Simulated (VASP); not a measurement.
These are PBE GGA, VASP's PBE PAW potentials (set 64) (plane waves; VASP) values and carry that method's errors.

VASP ran on this input.

### KPOINTS
```
kpoints
0
M
7 7 7
```

### POSCAR
```
Na
1.0
 -2.1643130000   2.1486270000   2.1734010000
  2.1643130000  -2.1486270000   2.1734010000
  2.1643130000   2.1486270000  -2.1734010000
Na
1
Direct
  0.0000000000   0.0000000000   0.0000000000
```

**INCAR**
```
# general
SYSTEM = Na
PREC   = Accurate
ENCUT  = 400
LREAL  = F
LASPH  = T

# electronic loop
EDIFF  = 1E-6
NELM   = 100
ALGO   = Normal

# smearing
ISMEAR = 1
SIGMA  = 0.1

# functional
GGA    = PE

# ions
ISIF   = 2

# output
LWAVE  = F
LCHARG = F
```

POTCAR, in this order: Na_pv (PBE.64 set). Program: vasp_std.

The run wrote:

OUTCAR:
```
 ion  position               nearest neighbor table
   1  0.000  0.000  0.000-
  LATTYP: Found a body centered orthorhombic cell.
 ALAT       =     4.2972540000
 B/A-ratio  =     1.0073004761
 C/A-ratio  =     1.0115301539
 Subroutine PRICEL returns:
 Original cell was already a primitive cell.
 Subroutine GETGRP returns: Found  8 space group operations
The static configuration has the point symmetry D_2h.
The dynamic configuration has the point symmetry D_2h.
 Subroutine INISYM returns: Found  8 space group operations
 Subroutine IBZKPT returns following result:
 Found     64 irreducible k-points:

 Following reciprocal coordinates:
            Coordinates               Weight
  0.000000  0.000000  0.000000      1.000000
  0.142857  0.000000  0.000000      4.000000
  0.285714 -0.000000  0.000000      4.000000
  0.428571 -0.000000  0.000000      4.000000
  0.000000  0.142857  0.000000      4.000000
  0.142857  0.142857  0.000000      8.000000
  0.285714  0.142857 -0.000000      8.000000
  0.428571  0.142857  0.000000      8.000000
...
```

OSZICAR:
```
       N       E                     dE             d eps       ncg     rms          rms(c)
DAV:   1     0.181019106288E+02    0.18102E+02   -0.35468E+03   910   0.673E+02
DAV:   2    -0.931817394153E+00   -0.19034E+02   -0.19022E+02   917   0.134E+02
DAV:   3    -0.130115360737E+01   -0.36934E+00   -0.36932E+00  1148   0.265E+01
DAV:   4    -0.130516541493E+01   -0.40118E-02   -0.40118E-02  1141   0.253E+00
DAV:   5    -0.130520721137E+01   -0.41796E-04   -0.41796E-04  1078   0.207E-01    0.205E-01
DAV:   6    -0.130505363334E+01    0.15358E-03   -0.54279E-04  1092   0.373E-01    0.139E-01
DAV:   7    -0.130499164252E+01    0.61991E-04   -0.11570E-03   945   0.453E-01    0.149E-02
DAV:   8    -0.130498249225E+01    0.91503E-05   -0.53488E-05  1211   0.162E-01    0.311E-03
DAV:   9    -0.130498314622E+01   -0.65396E-06   -0.22272E-07   532   0.657E-03
   1 F= -.13049831E+01 E0= -.13046141E+01  d E =-.110719E-02
```

**OUTCAR**
```
------------------------ aborting loop because EDIFF is reached ----------------------------------------
  FORCE on cell =-STRESS in cart. coord.  units (eV):
  Direction    XX          YY          ZZ          XY          YZ          ZX
  --------------------------------------------------------------------------------------
  Total       -0.1814363     -0.2214126     -0.1693830      0.0000000      0.0000000      0.0000000
  in kB       -7.1904130     -8.7746952     -6.7127351      0.0000000      0.0000000      0.0000000
  external PRESSURE =      -7.5592811 kB  Pullay stress =       0.0000000 kB
  volume of cell :       40.43
      direct lattice vectors                 reciprocal lattice vectors
    -2.164313000  2.148627000  2.173401000     0.000000000  0.232706747  0.230054187
     2.164313000 -2.148627000  2.173401000     0.231020190  0.000000000  0.230054187
     2.164313000  2.148627000 -2.173401000     0.231020190  0.232706747  0.000000000
 POSITION                                       TOTAL-FORCE (eV/Angst)
 -----------------------------------------------------------------------------------
      0.00000      0.00000      0.00000         0.000000      0.000000     -0.000000
 -----------------------------------------------------------------------------------
    total drift:                               -0.000000      0.000000      0.000000
  FREE ENERGIE OF THE ION-ELECTRON SYSTEM (eV)
  ---------------------------------------------------
  free  energy   TOTEN  =        -1.3049831462 eV

  energy  without entropy=       -1.3038759563  energy(sigma->0) =       -1.30461408
```
(Selected blocks of OUTCAR.)

The compound is Na in the bcc structure. The cell was not relaxed at this level, and its lattice is slightly strained from cubic to body-centred orthorhombic. The run is one of a series of settings (KPOINTS 7×7×7 Monkhorst-Pack mesh against the base run), some of them coarse on purpose.
